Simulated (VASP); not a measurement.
Method: PBE GGA, VASP's PBE PAW potentials (set 64) (plane waves; VASP).

VASP input:

**INCAR**
```
# general
SYSTEM   =  InSb(110) slab
PREC     =  Normal
ENCUT    =  400
LREAL    =  F   # projection in real space or not
LASPH    =  T

# electronic loop
EDIFF    =  1E-6   # SCF stop (eV)
NELM     =  100
NELMIN   =  4
ALGO     =  Normal
LMAXMIX  =  4

# smearing
ISMEAR   =  0   # Gaussian
SIGMA    =  0.05

# functional
GGA      =  PE   # PBE

# output
LWAVE    =  F
LCHARG   =  F
LORBIT   =  11
LVHAR    =  T

# other
LDIPOL   =  T
IDIPOL   =  3
DIPOL    =  0.5 0.5 0.5
```

KPOINTS:
```
Automatic
0
Gamma
3 4 1
0 0 0
```

**POSCAR**
```
InSb(110) slab
34.1195520
  0.1944298955   0.0000000000   0.0000000000
  0.0000000000   0.1374826993   0.0000000000
  0.0000000000   0.0000000000   0.9999999999
In Sb
8 8
Cartesian
  0.1827067582   0.0000000000   0.7244437835
  0.1007614853   0.0687413497   0.6758246454
  0.0020829367   0.0000000000   0.6016827086
  0.0993980040   0.0687413497   0.5358494734
  0.0021830563   0.0000000000   0.4641505265
  0.0992978844   0.0687413497   0.3983172913
  0.0035465375   0.0000000000   0.3241753545
  0.0854918105   0.0687413497   0.2755562164
  0.0518466893   0.0000000000   0.6704110575
  0.1423388154   0.0687413497   0.7494449334
  0.0508256404   0.0000000000   0.5332219427
  0.1477592528   0.0687413497   0.6049112519
  0.0505443050   0.0000000000   0.3950887480
  0.1480405882   0.0687413497   0.4667780572
  0.0451238676   0.0000000000   0.2505550665
  0.1490616371   0.0687413497   0.3295889424
```

POTCAR, in this order: In_d Sb (PBE.64 set). Program: vasp_std. Read from the step before: WAVECAR.

Unless said otherwise, spin-orbit coupling is left out, though it shifts the bands of the heavy elements here.

Question: Predict the energy per atom (σ→0), band gap (on the k-mesh).

Answer: 
```yaml
energy per atom (σ→0): -3.377 eV/atom
band gap (on the k-mesh): 0.24 eV
```

### OSZICAR
```
       N       E                     dE             d eps       ncg     rms          rms(c)
DAV:   1    -0.540337113514E+02   -0.54034E+02   -0.29658E-04  1354   0.163E-01    0.253E-02
DAV:   2    -0.540336832952E+02    0.28056E-04   -0.76343E-05  1266   0.131E-01    0.176E-02
DAV:   3    -0.540336802368E+02    0.30584E-05   -0.23647E-05  1220   0.347E-02    0.116E-02
DAV:   4    -0.540336794918E+02    0.74498E-06   -0.42084E-06  1026   0.130E-02
   1 F= -.54033679E+02 E0= -.54033672E+02  d E =-.154692E-04
```

The cell is a thin slab with vacuum, built from InSb (zinc blende): (110) face.
